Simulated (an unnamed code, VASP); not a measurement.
## ZnP: VASP beside the unnamed code

File POSCAR:

```
ZnP
1.0
    3.1753060000      0.0000000000      0.0000000000
    0.0000000000      3.1753060000      0.0000000000
    0.0000000000      0.0000000000      3.1753060000
Zn P
1 1
Direct
    0.5000000000      0.5000000000      0.5000000000
    0.0000000000      0.0000000000      0.0000000000
```

Contents of INCAR.step1:

```
PREC = Accurate
ENCUT = 600
ISMEAR = -1
SIGMA = 0.1
LREAL = False
LASPH = True
NELM = 100
GGA = PE
ALGO = Normal
EDIFF = 1E-4
LWAVE = True
LCHARG = False
```

Contents of INCAR.step2:

```
PREC = Accurate
ENCUT = 600
EDIFF = 1E-6
ISMEAR = -1
SIGMA = 0.1
LREAL = False
LASPH = True
NELM = 100
ALGO = Normal
ISIF = 3
LWAVE = False
LCHARG = False
METAGGA = R2SCAN
LMIXTAU = True
IBRION = 2
NSW = 80
EDIFFG = -0.01
ISTART = 1
```

The input KPOINTS:

```
regular mesh
0
Gamma
  11 11 11
```

Input for the unnamed code:

```yaml
crystal:
  lattice:
    - [3.175306, 0.0, 0.0]
    - [0.0, 3.175306, 0.0]
    - [0.0, 0.0, 3.175306]
  atoms:
    - { symbol: Zn, position: [0.5, 0.5, 0.5] }
    - { symbol: P, position: [0.0, 0.0, 0.0] }
  symmetry: { tolerance: 0.0003 }
kpoints:
  mp_grid: { grid: [11, 11, 11], shift: [0, 0, 0] }
magnetization:
  spin_polarized: false
scf:
  occupations: { method: fermi_dirac }
  lower_state_search: "off"
hamiltonian:
  pseudopotentials: { kind: paw }
  xc: r2scan
basis:
  ecutwfc: 500
  fft_grid_basis: typed
relax:
  max_steps: 60
  cell: { p_target: 0.0 }
output:
  forces: true
  stress: true
  eigenvalues: true
  bader: true
  populations: true
  elf: true
  write_potential: true
  volumetric_format: npy
  dos:
    e_range: [-12, 8]
    de: 0.05
    projected: { site_lists: { P: [P], Zn: [Zn] } }
checkpoint:
  read: saved_state
```

The cell was built by a generator and needn't be a form met in nature.

Alike in both runs: task relaxation of cell and atoms; functional r2SCAN; k mesh 11 × 11 × 11; no spin polarisation.

```csv
,VASP,unnamed code
version,VASP 6.6.1,unnamed code
potentials or method,"VASP PAW PBE potentials, release 64 (Zn, P)",PAW plane waves
plane-wave cutoff (eV),600,500
occupations,"fermi-dirac, width 0.1 eV",fermi-dirac
valence electrons in the cell,17,17
```

```csv
,VASP,unnamed code,unnamed code less VASP
relaxed volume (Å³/atom),15.37,15.36,-0.012
relaxed cell length with the largest relative difference (Å),3.132,3.132,-0.0008
energy change over the relaxation (meV/atom),-8,-8,0.0
```

Caveats: the PAW data sets were made with another functional, which shifts forces and pressure a little (VASP).
